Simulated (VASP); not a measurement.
A cell of Sn (diamond) near equilibrium:

```
Sn
1.0
    0.00000     3.26896     3.26896
    3.26896     0.00000     3.26896
    3.26896     3.26896     0.00000
Sn
2
Direct
  0.00000   0.00000   0.00000
  0.25000   0.25000   0.25000
```

All values below come from PBEsol GGA, VASP's PBE PAW potentials (set 64) (plane waves; VASP 6.6.1).

| run | ΔE (meV/atom) | σxx | σyy | σzz | largest shear component, with its sign (GPa) | largest force (eV/Å) |
|---|---|---|---|---|---|---|
| as it is | 0.0 | -0.01 | -0.01 | -0.01 | 0.00 | 0.000 |
| after one change | 17.7 | 2.89 | 2.89 | 2.89 | 0.00 | 0.000 |
Stress is in GPa, positive when the cell is compressed.

Problem. Which change was made?
A. atom 1 (Sn) moved by 0.075 Å along z
B. uniaxial strain of +0.5 % along z
C. isotropic strain of -2.0 %
D. biaxial strain of -4.0 % in the xz plane

Solution. C, isotropic strain of -2.0 %

The compound is Sn in the diamond structure, grey tin, stable below 13 °C.
